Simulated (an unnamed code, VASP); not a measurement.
# SiTe2: VASP beside the unnamed code, part 2 of 2

Aim: how closely do two programs agree when they are given the same cell, functional and k mesh? The cell is taken from a series of runs on this material, whose earlier steps may have relaxed, scaled, displaced or heated it; both programs get it as it stands.

VASP 6.6.1 and the unnamed code.

So far: The starting structure; VASP: zone-centre phonons, LDA.

**3. The unnamed code: zone-centre phonons, LDA**

Level of this step: the unnamed code beside VASP: Kohn-Sham DFT, plane waves, LDA (unnamed code).

Unnamed-code runs on norm-conserving files, of PseudoDojo where its log says so.

The same cell, functional (in two slightly different forms), mesh and smearing now go to the unnamed code, which takes its cutoff from its data sets.

input.yaml

```yaml
crystal:
  lattice:
    - [3.50895102, 0.0, 0.0]
    - [-1.7544755103, 3.0388407238, 0.0]
    - [0.0, 0.0, 16.6000000112]
  atoms:
    - { symbol: Si, position: [0.3333333333, 0.6666666667, 0.5] }
    - { symbol: Te, position: [0.6666666667, 0.3333333333, 0.6132238463] }
    - { symbol: Te, position: [0.6666666667, 0.3333333333, 0.3867761537] }
  periodic: [true, true, false]
kpoints:
  mp_grid: { grid: [12, 12, 1] }
hamiltonian:
  xc: lda
  pseudopotentials: { kind: nc, accuracy: standard }
scf:
  occupations: { method: gaussian, width: 0.27211 }
output:
  eigenvalues: true
phonons:
  method: dfpt
```

Launch:

```console
> dft run input.yaml --threads 4 --pin off --max-ram 8192MiB --backend cpu --events-out ev --progress --plain --runs-dir out
```

Output:

```text
Warning: crystal.periodic: the lattice vector that does not repeat stood 0.000° off the slab's normal, 16.600 Å along it as the deck builds it. The run solves the slab on a vector along the normal, 31.318 Å long, with every atom where it was (on the deck's vector they left 12.84 Å outside them, and the widest stretch free of ions among them is 1.88 Å). A fractional position that the run reports is one of the run's ce [...]
Warning: crystal.symmetry: narrowed to the stabiliser of the run's FFT grids — unitary ops 12 → 6. A phonons.method: dfpt run fills in the rows of the dynamical matrix that it does not solve by its symmetry operations, which is exact only for operations that map its FFT grids onto themselves: filled in by any other, the frequencies could depend on the order in which like atoms are typed, or, by more than the grids' own error, on where the crystal sits among the grids' points. Excluded: 6 operations. The run can therefore solve more perturbations, solve them on more k-points, or both, and cost more. [rest of the remark cut]
crystal.periodic: the lattice vector that does not repeat stood 0.000° off the slab's normal, 16.600 Å along it as the deck builds it. The run solves the slab on a vector along the normal, 31.318 Å long, with every atom where it was (on the deck's vector they left 12.84 Å outside them, and the widest stretch free of ions among them is 1.88 Å). A fractional position that the run reports is one of the run's cell, which [...]
Engine: dft, aarch64-unknown-linux-gnu
Pseudopotentials: kind: nc
Pseudopotential: Si, nc, valence charge 4, recommended cutoff 435.38218 eV (normal), Si.nc.paw (PseudoDojo's, or run here from an input of PseudoDojo's; its table is named by hamiltonian.pseudopotentials.accuracy)
Pseudopotential: Te, nc, valence charge 16, recommended cutoff 1120 eV (normal), Te.nc.paw (PseudoDojo's, or run here from an input of PseudoDojo's; its table is named by hamiltonian.pseudopotentials.accuracy)
Functional definition: SPW92
  exchange = slater_x
  correlation = pw_c
Crystal: 3 atoms, lattice volume = 333.949 Å³
Basis set: ecut = 1120 eV, 28551 PW (Γ), exchange–correlation on 80×80×720 points (8 copies of the dense FFT grid, shifted against one another)
Bands: 22, of which v1, the nominal top of the filled ones, is band 18 counted from 1 (17 counted from 0)
Symmetry: 12 space group operations
k-points: 43 of 144 (irreducible under 2 space group operations, time reversal used)
Non-local potential: Si, projectors of the file, l = 0: 2, l = 1: 2, l = 2: 2
Non-local potential: Te, projectors of the file, l = 0: 3, l = 1: 2, l = 2: 2, l = 3: 2
Initial density: superposition of atomic densities (neutral atoms: chi_scale 0, normalization atom)
Initial wavefunctions: pseudopotential atomic-orbital guess
Functional: x = slater, c = lda
iter 1 solved again at ethr=1.85e-3 eV; its pass at ethr=3.10e-3 eV (dr2=6.65e-1 eV) is discarded
SCF iter   1: F=—  HF=-5805.705698 eV  |F-HF|=—  |Δ(HF+E_count)|=         —  Δρ=8.87e-3  dr2=6.69e-1  ethr=1.85e-3  ⟨swp⟩=1.2  Hψ=9667  notcnv=0
preconditioner: auto → LDOS  [metal: Δε(μ)=0.055 eV  Ē_g=8.211 eV  σ=0.272 eV  W_gap=0.11  n_scr=18 (ndim 8)  ℏωp=8.1 eV  f_vac=0.736  D(μ)=1.59/eV (n_scr^D=8)  β→1.0]
SCF iter   2: F=—  HF=-5805.573270 eV  |F-HF|=—  |Δ(HF+E_count)|=   1.32e-1  Δρ=2.02e-3  dr2=2.59e-2  ethr=1.85e-3  ⟨swp⟩=3.0  Hψ=1797  notcnv=0
SCF iter   3: F=—  HF=-5805.568947 eV  |F-HF|=—  |Δ(HF+E_count)|=   4.32e-3  Δρ=5.77e-4  dr2=1.17e-3  ethr=7.19e-5  ⟨swp⟩=3.8  Hψ=2223  notcnv=0
SCF iter   4: F=—  HF=-5805.568722 eV  |F-HF|=—  |Δ(HF+E_count)|=   2.25e-4  Δρ=1.60e-4  dr2=1.01e-4  ethr=3.24e-6  ⟨swp⟩=3.9  Hψ=2194  notcnv=0
SCF iter   5: F=—  HF=-5805.568696 eV  |F-HF|=—  |Δ(HF+E_count)|=   2.59e-5  Δρ=4.02e-5  dr2=3.23e-6  ethr=2.81e-7  ⟨swp⟩=3.5  Hψ=2428  notcnv=0  defer=1
SCF iter   6: F=—  HF=-5805.568777 eV  |F-HF|=—  |Δ(HF+E_count)|=   8.08e-5  Δρ=6.66e-6  dr2=1.08e-7  ethr=8.96e-9  ⟨swp⟩=2.6  Hψ=1853  notcnv=0  defer=1
SCF iter   7: F=—  HF=-5805.568777 eV  |F-HF|=—  |Δ(HF+E_count)|=   2.61e-8  Δρ=1.09e-6  dr2=3.38e-9  ethr=2.99e-10  ⟨swp⟩=3.7  Hψ=2263  notcnv=0  defer=1
SCF iter   8: F=—  HF=-5805.568777 eV  |F-HF|=—  |Δ(HF+E_count)|=  8.78e-10  Δρ=1.38e-7  dr2=1.10e-10  ethr=9.38e-12  ⟨swp⟩=4.0  Hψ=2281  notcnv=0  defer=1
SCF iter   9: F=-5805.568777 eV  HF=-5805.568777 eV  |F-HF|=6.55e-11  |Δ(HF+E_count)|=  1.59e-10  Δρ=1.61e-8  dr2=5.94e-13  ethr=1.00e-12  ⟨swp⟩=18.9  Hψ=9505  notcnv=0
SCF 1 converged in 9 iterations: F = -5805.568777 eV  dr2 = 5.94e-13
DFPT response loops at Γ: preconditioner auto → none (partly filled bands, converged f_vac=0.739); β = 0.50; Broyden in place of MSR1
SCF converged after 9 iterations
Free energy (F): -5805.568777 eV
Harris-Foulkes:  -5805.568777 eV  (|F-HF|=6.55e-11)
Internal energy: -5805.508659 eV  (E = F + TS)
E sigma→0 (E₀):  -5805.538718 eV
Entropy (-TS):   -0.060118 eV (-20.039 meV/atom)
Fermi energy:    -5.026359 eV
--- Per-component energies (eV) ---
  E_band       = -998.896239
  E_kinetic    = 3132.992312
  E_local      = -66833.078620  (includes V_loc(G=0)·N_el)
  E_nonlocal   = -1554.892630
  E_hartree    = 32559.049889
  E_xc         = -1358.930899
  E_vxc        = -862.017089  (∫ρ·V_xc dr)
  E_ewald      = 28249.351289
  E_smearing   = -0.060118  (= −TS)
  E_closure    = -0.000000  (closes the sum)
  Σ components = -5805.568777   (vs F -5805.568777, Δ=0.00e0)
--- Band table (eV; the first three rows and the last of 43) ---
  k-point 0: bands = [... 14 lower, -4.3826, -4.3826, -3.7503, -3.1609, -3.1609, -1.3221, -1.3221, -0.9098]
  k-point 1: bands = [... 14 lower, -5.4808, -4.6559, -3.9887, -3.3666, -3.3502, -1.6603 (-1.6603°), -1.0748, -0.7175]
  k-point 2: bands = [... 14 lower, -7.1238, -5.5508, -5.2256, -3.7997, -3.3481, -2.2265, -0.6846, -0.4371]
  k-point 42: bands = [... 14 lower, -9.1507, -8.9557, -7.3969, -5.9098, -5.0976, -3.2167, -1.0139, -0.3869]
  ° read free of the cell's end (the report's vacuum.weakly_bound_levels)
--- Phonons (Γ-DFPT): 6 representative perturbations + reference, on 43 of 144 k-points (Σ response iterations 25) ---
  ASR residual: 4.077e-5 → 0.000e0 eV/Å²; symmetrization residual: 1.147e-5 eV/Å²
  The last average, over the group as it would stand without the narrowing to the FFT grids, took up to 5.442e-7 eV/Å² of the zone centre's force constants
  ASR residual per site (eV/Å²): 3.65e-5 3.71e-5 4.08e-5
  Γ frequencies (cm⁻¹): 0.00 0.00 0.00 56.90 56.90 124.90 169.83 169.83 180.95
  non-analytic LO–TO correction: not included (Born effective charges unavailable; polar crystals: no LO–TO splitting at Γ)
```

Run time: 4.7 min. Hardware: 4 threads of Arm Neoverse V1, shared host; peak memory 5 GiB.

**4. Side by side**

Known differences besides the potentials themselves: the unnamed code cuts the interaction across the vacuum, VASP repeats the sheet without a dipole correction; the data sets hold 36 valence electrons in the unnamed code (on norm-conserving files, of PseudoDojo where its log says so) and 16 in VASP; the cutoff is 1120 eV in the unnamed code and 500 eV in VASP; VASP's log shows a relativistic correction to its local exchange, the unnamed code's none. Total energies have different zeros and are not compared.

The two programs side by side:

```
                  quantity  unnamed  VASP  difference
optical mode 1 to 2 (cm⁻¹)    56.9   57.8     -1.56 %
     optical mode 3 (cm⁻¹)   124.9  126.5     -1.23 %
optical mode 4 to 5 (cm⁻¹)   169.8  171.9     -1.23 %
     optical mode 6 (cm⁻¹)   180.9  185.6     -2.50 %
```

Modes are paired by rising frequency, not by their patterns, so a pair may set unlike modes beside each other; they are those without the splitting of longitudinal modes. Where the cell holds vacuum, a pressure given here is an average over it and none of the material.

**5. Outcome**

```yaml
r_m_s_difference_of_the_optical_zone_centre_modes_each_program_s_sorted_by_frequency_zone_centre_phonons_lda: 2.4 cm⁻¹
difference_in_optical_mode_6_zone_centre_phonons_lda: -2.5 %
```

What this shows: The r.m.s. difference of the optical zone-centre modes, each program's sorted by frequency is 2.4 cm⁻¹ (zone-centre phonons, LDA). The data sets hold unlike numbers of valence electrons (36 in the unnamed code and 16 in VASP), so part of the differences may come from the potentials. Among the rows given in per cent, the largest difference of the zone-centre phonons, LDA pair is in optical mode 6, -2.5 %. Such differences can come from data sets, numerical settings and the points named under the comparisons, not from the functional's error against experiment.

[Lines on the potential files, build, host, timing and source positions are cut from VASP's logs without a mark.]

[Logs are printed without paths, hosts, clocks, repeated set-up lines and the standing remarks that a program may print on its own settings, such as how far it seeks lower states.]

[Hosts, paths, dates, database ids (printed as entryN), source tags and the programs' standing remarks are cut or masked in the printed files.]

[VASP runs that did not converge can be left out without a line of their own.]
